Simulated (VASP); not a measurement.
Input of a VASP 6.6.1 run:

File INCAR:

```
SYSTEM = Cu3F
PREC     = Accurate       ! precision mode
ENCUT    = 600            ! plane-wave cutoff, eV
EDIFF    = 1E-6           ! SCF threshold, eV
ISMEAR   = 0              ! smearing method
SIGMA    = 0.05           ! smearing width, eV
LREAL    = .False.        ! projectors in reciprocal space
LASPH    = .True.         ! aspherical terms in the spheres
NELM     = 100            ! most SCF steps
ALGO     = Normal         ! electronic algorithm
ISIF     = 3              ! what is computed and relaxed
LWAVE    = .False.        ! write WAVECAR
LCHARG   = .False.        ! write CHGCAR
GGA      = PE             ! functional
IBRION   = 2              ! ionic algorithm
NSW      = 40             ! ionic steps
EDIFFG   = -0.02          ! ionic threshold
```

The input KPOINTS:

```
regular mesh
0
Gamma
  8 8 6
  0 0 0
```

The input POSCAR:

```
Cu3F
1.0
    3.8484972100      0.0000000000      0.0000000000
   -1.9242486000      3.3328963500      0.0000000000
    0.0000000000      0.0000000000      4.4060580800
Cu F
3 1
Direct
    0.3333333300      0.6666666700      0.0000000000
    0.0000000000      0.0000000000      0.0000000000
    0.6666666700      0.3333333300      0.0000000000
    0.0000000000      0.0000000000      0.5000000000
```

Potentials or basis: VASP PAW PBE potentials, release 64 (Cu, F).

Run with:

```sh
$ cat potpaw_PBE.64/Cu/POTCAR potpaw_PBE.64/F/POTCAR > POTCAR
$ mpirun -np 1 vasp_std > vasp.out
```

What does it give for the band gap on the k mesh?

None (metal or under the smearing width).

Predict the relaxed volume.

15.92 Å³/atom.

Estimate the relaxed cell.

a = 4.305 Å, b = 4.305 Å, c = 3.968 Å, α = 90.00°, β = 90.00°, γ = 120.00°.

Final structure:
```
Cu F
1.0
     4.30476    0.00000    0.00000
    -2.15238    3.72803    0.00000
     0.00000    0.00000    3.96828
Cu F
3 1
Direct
  0.33333 0.66667 0.00000
  0.00000 0.00000 0.00000
  0.66667 0.33333 0.00000
  0.00000 0.00000 0.50000
```

Caveat: the run has no spin polarisation; semilocal functionals often make such compounds metallic where correlation or magnetic order opens a gap, which also shifts bond lengths. With open d or f shells a metallic result of PBE can be an artefact of self-interaction; +U or a hybrid may open a gap.

The PBE cell relaxation behind this (4 atoms in its input) took 10 min of wall time on one MPI rank of AMD EPYC 7R13 (Zen 3). The host was shared with other jobs.
